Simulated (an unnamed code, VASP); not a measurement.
## TiGe2N4 (TiGe2N4 bilayer, AB) in two plane-wave programs

Wanted: the spread between two codes on one cell, functional and k mesh. The cell is taken from a series of runs on this material, whose earlier steps may have relaxed, scaled, displaced or heated it; both programs get it as it stands.

Main program and level: unnamed code; plane waves, with VASP 6.6.1 beside it; PBE, spin-orbit coupling.

### Step 1. Starting point

The cell holds 14 atoms: 8 N, 4 Ge and 2 Ti. Cell: a = 3.004 Å, b = 3.004 Å, c = 35.137 Å, α = 90.0°, β = 90.0°, γ = 120.0°. Vacuum lies along c.

Coordinates:

```xyz
14
Lattice="3.0041 0.0000 0.0000 -1.5021 2.6016 0.0000 0.0000 0.0000 35.1366" Properties=species:S:1:pos:R:3
N     0.0000    0.0000    9.0000
N     0.0000    1.7344   11.4506
N     0.0000    1.7344   13.7195
N     0.0000    0.0000   16.1672
N     0.0000    1.7344   18.9671
N     1.5021    0.8672   21.4171
N     1.5021    0.8672   23.6860
N     0.0000    1.7344   26.1366
Ge    0.0000    1.7344    9.5959
Ge    0.0000    1.7344   15.5738
Ge    1.5021    0.8672   19.5625
Ge    1.5021    0.8672   25.5408
Ti    0.0000    0.0000   12.5851
Ti    0.0000    1.7344   22.5517
```

### Step 2. The unnamed code: single point, PBE, spin-orbit coupling

The unnamed code runs on its fully relativistic PAW (standard-fr) files.

With cell and atoms fixed, the geometry can't cause a difference; cores, projectors, grids and the points listed under the comparison can.

Contents of input.yaml:

```yaml
crystal:
  lattice:
    - [3.0041045441, 0.0, 0.0]
    - [-1.5020522721, 2.6016308508, 0.0]
    - [0.0, 0.0, 35.1366264791]
  atoms:
    - { symbol: "N", position: [0.0, 0.0, 0.2561429739] }
    - { symbol: Ge, position: [0.3333333333, 0.6666666667, 0.2731012006] }
    - { symbol: "N", position: [0.3333333333, 0.6666666667, 0.3258886073] }
    - { symbol: Ti, position: [0.0, 0.0, 0.3581760224] }
    - { symbol: "N", position: [0.3333333333, 0.6666666667, 0.3904602757] }
    - { symbol: Ge, position: [0.3333333333, 0.6666666667, 0.4432360811] }
    - { symbol: "N", position: [0.0, 0.0, 0.4601239807] }
    - { symbol: "N", position: [0.3333333333, 0.6666666667, 0.5398085599] }
    - { symbol: Ge, position: [0.6666666667, 0.3333333333, 0.5567558397] }
    - { symbol: "N", position: [0.6666666667, 0.3333333333, 0.6095369579] }
    - { symbol: Ti, position: [0.3333333333, 0.6666666667, 0.6418296507] }
    - { symbol: "N", position: [0.6666666667, 0.3333333333, 0.6741115609] }
    - { symbol: Ge, position: [0.6666666667, 0.3333333333, 0.7268991099] }
    - { symbol: "N", position: [0.3333333333, 0.6666666667, 0.7438570261] }
kpoints:
  mp_grid: { grid: [12, 12, 1] }
  band_path:
    path: [[0, 0, 0], [0.5, 0, 0], [0.33333333, 0.33333333, 0], [0, 0, 0]]
    npoints: 16
hamiltonian:
  xc: pbe
  pseudopotentials: { kind: paw_fr }
magnetization:
  noncollinear: true
  spin_orbit: true
scf:
  occupations: { method: fermi_dirac, width: 0.05 }
  convergence: { dr2_threshold: 1.0e-09 }
efield:
  axis: 3
  dipole_correction: true
  ramp_position: 0.97
  ramp_width: 0.06
  amplitude: 0
output:
  write_potential: true
  write_density: true
  volumetric_format: npy
```

The run is started by

```sh
> dft run input.yaml --threads 4 --pin off --max-ram 12288MiB --backend cpu --events-out ev --progress --plain --runs-dir out
```

Numbers of over 12 decimals in the logs are rounded to 6 here.

The log of the run:

```text
Engine: dft, x86_64-unknown-linux-gnu
Pseudopotentials: kind: paw_fr
Pseudopotential: N, paw_fr, valence charge 5, recommended cutoff 420 eV (normal), N.paw#standard-fr
Pseudopotential: Ge, paw_fr, valence charge 14, recommended cutoff 420 eV (normal), Ge.paw#standard-fr
Pseudopotential: Ti, paw_fr, valence charge 12, recommended cutoff 420 eV (normal), Ti.paw#standard-fr
Functional definition: PBE
  parameter kappa = 0.804
  parameter beta = 0.066725
  exchange = pbe_x(kappa = kappa, mu = beta*pi^2/3)
  correlation = pbe_c(beta = beta)
non-collinear run that drives no moment, with spin-orbit: no starting moment large enough to seed its density (crystal.atoms[].spin), no starting occupations that ask for one, no magnetisation constraint and no magnetic field, so the semilocal B_xc is pinned to zero
Crystal: 14 atoms, lattice volume = 274.613 Å³
Basis set: ecut = 420 eV, 5181 PW (Γ)
Bands: 148, of which v1, the nominal top of the filled ones, is band 120 counted from 1 (119 counted from 0)
Symmetry: 6 space group operations + 6 with time reversal
Space group: P3m1 (ITA 156), of the structure as read, at distance tolerance 6.5e-5 Å
k-points: 19 of 144 (time reversal used)
Projection manifold: j_resolved (fully-relativistic pseudo-atomic orbitals)
Non-local potential: N, projectors of the file, l = 0: 2, l = 1: 4, l = 2: 2
Non-local potential: Ge, projectors of the file, l = 0: 2, l = 1: 4, l = 2: 6, l = 3: 2
Non-local potential: Ti, projectors of the file, l = 0: 3, l = 1: 4, l = 2: 6, l = 3: 2
PAW form: soft (Blöchl's): semilocal exchange-correlation on the pseudo side does not see the compensation charge
PAW one-centre angular grid: N, 110 points (default); XC on 64 Gauss nodes
PAW one-centre angular grid: Ge, 590 points (default); XC on 64 Gauss nodes
PAW one-centre angular grid: Ti, 590 points (default); XC on 96 Gauss nodes
Initial density: superposition of atomic densities (neutral atoms: chi_scale 0, normalization atom)
Initial wavefunctions: pseudopotential atomic-orbital guess
Functional: x = pbe(κ = 0.804, μ = 0.219515), c = pbe(β = 0.066725)
SCF iter   1: F=—  HF=-25274.208997 eV  |F-HF|=—  |Δ(HF+E_count)|=         —  Δρ=1.47e-1  dr2=6.79e1  dr2_m=0.00e0 (ungated)  ethr=3.10e-3  |M|=0.00e0 ∫|m|=0.00e0 μB  |m|>n=0.0e0 m-floor=0.0e0 τ_xc=0.0e0  β_m=0.30  p=-0.000 e·Å  D=-3.86e-9 V/Å  ΔV_dip=0.00 eV  dr2_dipole=6.66e-5  V_vac-E_F(+/−)=9.20/9.20 eV  ⟨swp⟩=7.1  Hψ=13920  notcnv=0  defer=164
efield: sawtooth ramp at fractional position 0.9700 (set: `efield.ramp_position`, or a place that a band, a saddle search or an elastic batch's reference lends), width 0.0600; the density the first Hamiltonian is built on has a dipole p = -0.000 e·Å; the dipole correction subtracts the counter field D = -3.86e-9 V/Å, which shifts the + side's vacuum level by +0.00 eV against the − side's; the planar-averaged density in the ramp window peaks in size at 1.8e-5 e/Å³
preconditioner: auto → Resta (q_TF=auto, 2.377 Å⁻¹)  ε∞=2.6  [insulator: Δε(μ)=3.130 eV  Ē_g=19.355 eV  σ=0.050 eV  W_gap=1.00  n_scr=26 (ndim 8)  ℏωp=24.1 eV  f_vac=0.430  D(μ)=0.00/eV (n_scr^D=0)  ε∞_Penn≈2.6  vacuum switching on, ρ_ref=2.7e-2 e/Å³]
spin=Noncollinear: Resta preconditioning applied to the charge; magnetization (m_x, m_y, m_z) channels mix plain (no charge-response kernel on spin).
SCF iter   2: F=—  HF=-25258.562804 eV  |F-HF|=—  |Δ(HF+E_count)|=    1.56e1  Δρ=4.86e-2  dr2=8.75e0  dr2_m=0.00e0 (ungated)  ethr=3.10e-3  |M|=0.00e0 ∫|m|=0.00e0 μB  |m|>n=0.0e0 m-floor=0.0e0 τ_xc=0.0e0  β_m=0.34  p=0.002 e·Å  D=1.47e-3 V/Å  ΔV_dip=-0.05 eV  dr2_dipole=8.59e-5  V_vac-E_F(+/−)=8.50/8.55 eV  ⟨swp⟩=3.7  Hψ=6176  notcnv=0  defer=452
SCF iter   3: F=—  HF=-25256.683303 eV  |F-HF|=—  |Δ(HF+E_count)|=    1.88e0  Δρ=2.76e-2  dr2=1.59e0  dr2_m=0.00e0 (ungated)  ethr=3.10e-3  |M|=0.00e0 ∫|m|=0.00e0 μB  |m|>n=0.0e0 m-floor=0.0e0 τ_xc=0.0e0  β_m=0.42  p=0.005 e·Å  D=3.46e-3 V/Å  ΔV_dip=-0.12 eV  dr2_dipole=1.44e-11  V_vac-E_F(+/−)=6.86/6.98 eV  ⟨swp⟩=2.9  Hψ=4079  notcnv=0  defer=396
SCF iter   4: F=—  HF=-25256.474146 eV  |F-HF|=—  |Δ(HF+E_count)|=   2.09e-1  Δρ=1.40e-2  dr2=2.54e-1  dr2_m=0.00e0 (ungated)  ethr=1.32e-3  |M|=0.00e0 ∫|m|=0.00e0 μB  |m|>n=0.0e0 m-floor=0.0e0 τ_xc=0.0e0  β_m=0.59  p=0.006 e·Å  D=3.73e-3 V/Å  ΔV_dip=-0.13 eV  dr2_dipole=2.02e-5  V_vac-E_F(+/−)=6.23/6.36 eV  ⟨swp⟩=2.7  Hψ=4173  notcnv=0  defer=332
SCF iter   5: F=—  HF=-25256.489622 eV  |F-HF|=—  |Δ(HF+E_count)|=   1.55e-2  Δρ=3.60e-3  dr2=5.12e-2  dr2_m=0.00e0 (ungated)  ethr=2.11e-4  |M|=0.00e0 ∫|m|=0.00e0 μB  |m|>n=0.0e0 m-floor=0.0e0 τ_xc=0.0e0  β_m=0.56  p=0.009 e·Å  D=6.09e-3 V/Å  ΔV_dip=-0.21 eV  dr2_dipole=3.46e-4  V_vac-E_F(+/−)=5.95/6.16 eV  ⟨swp⟩=3.9  Hψ=4339  notcnv=0  defer=332
[...]
SCF converged after 17 iterations
Magnetization: |M| = 0.0000 μB,  M = (+0.0000, +0.0000, +0.0000) μB
Absolute magnetization: 0.0000 μB (∫|m|)
  site 0: m = (+0.0000, +0.0000, +0.0000) μB, |m| = 0.0000 μB  (R = 0.76 Å)
  site 1: m = (+0.0000, +0.0000, +0.0000) μB, |m| = 0.0000 μB  (R = 0.76 Å)
  site 2: m = (+0.0000, +0.0000, +0.0000) μB, |m| = 0.0000 μB  (R = 0.77 Å)
  site 3: m = (+0.0000, +0.0000, +0.0000) μB, |m| = 0.0000 μB  (R = 0.85 Å)
  site 4: m = (+0.0000, +0.0000, +0.0000) μB, |m| = 0.0000 μB  (R = 0.76 Å)
  site 5: m = (+0.0000, +0.0000, +0.0000) μB, |m| = 0.0000 μB  (R = 0.76 Å)
  site 6: m = (+0.0000, +0.0000, +0.0000) μB, |m| = 0.0000 μB  (R = 0.76 Å)
  site 7: m = (+0.0000, +0.0000, +0.0000) μB, |m| = 0.0000 μB  (R = 0.76 Å)
  site 8: m = (+0.0000, +0.0000, +0.0000) μB, |m| = 0.0000 μB  (R = 0.76 Å)
  site 9: m = (+0.0000, +0.0000, +0.0000) μB, |m| = 0.0000 μB  (R = 0.77 Å)
  site 10: m = (+0.0000, +0.0000, +0.0000) μB, |m| = 0.0000 μB  (R = 0.85 Å)
  site 11: m = (+0.0000, +0.0000, +0.0000) μB, |m| = 0.0000 μB  (R = 0.77 Å)
  site 12: m = (+0.0000, +0.0000, +0.0000) μB, |m| = 0.0000 μB  (R = 0.76 Å)
  site 13: m = (+0.0000, +0.0000, +0.0000) μB, |m| = 0.0000 μB  (R = 0.76 Å)
Free energy (F): -25256.485725 eV
Harris-Foulkes:  -25256.485725 eV  (|F-HF|=9.46e-11)
Internal energy: -25256.485715 eV  (E = F + TS)
E sigma→0 (E₀):  -25256.485720 eV
Entropy (-TS):   -0.000010 eV (-0.001 meV/atom)
Fermi energy:    3.678006 eV
Dipole field:    D = 0.004339 V/Å  (p = 0.006584 e·Å, saw-weighted, corrected)
Work function:   Φ+ = 5.9667 eV   Φ− = 6.1192 eV
Levels:          The Fermi level and band energies are counted from a zero that moves with the ramp; work functions are not
--- Per-component energies (eV) ---
  E_band       = -1618.324863
  E_kinetic    = 2052.603632
  E_local      = -207494.784317  (includes V_loc(G=0)·N_el)
  E_nonlocal   = 2071.960054
  E_hartree    = 102321.980643
  E_xc         = -983.044502
  E_vxc        = -1121.130939  (∫ρ·V_xc dr)
  E_paw        = -11208.939540  (= ΣΔE_a)
  E_vpaw       = -1770.941050  (= ΣTr[D̂ρ^β])
  E_aug_tail   = 0.002066  (compensation charges beyond the density's cutoff)
  E_efield     = 0.000014  (sawtooth field / dipole correction)
  E_vefield    = 0.000088  (∫n·V_field dr)
  E_ewald      = 87983.736235
  E_smearing   = -0.000010  (= −TS)
  E_closure    = -0.000000  (closes the sum)
  Σ components = -25256.485725   (vs F -25256.485725, Δ=0.00e0)
--- Band table (eV; the first three rows and the last of 19) ---
  k-point 0: bands = [... 116 lower, 2.5770, 2.5770, 3.1149, 3.1149, 4.9184, 4.9184, 5.1363, 5.1363, ... 24 higher]
  k-point 1: bands = [... 116 lower, 2.8109, 2.8115, 3.1884, 3.1889, 5.0901, 5.0903, 5.2620, 5.2622, ... 24 higher]
  k-point 2: bands = [... 116 lower, 2.8243, 2.8253, 3.1011, 3.1019, 4.9438, 4.9439, 5.0940, 5.0941, ... 24 higher]
  k-point 18: bands = [... 116 lower, 2.5784, 2.5862, 2.7255, 2.7332, 4.5918, 4.6261, 4.7423, 4.7766, ... 24 higher]
```

Wall time 3.3 min (4 threads of Intel Xeon Platinum 8488C (Sapphire Rapids), shared host); peak memory 3.9 GiB.

[end of part 1 of 2]

[Lines on the potential files, build, host, timing and source positions are cut from VASP's logs without a mark.]

[Logs are printed without paths, hosts, clocks, repeated set-up lines and the standing remarks that a program may print on its own settings, such as how far it seeks lower states.]

[Hosts, paths, dates, database ids (printed as entryN), source tags and the programs' standing remarks are cut or masked in the printed files.]

[VASP runs that did not converge can be left out without a line of their own.]
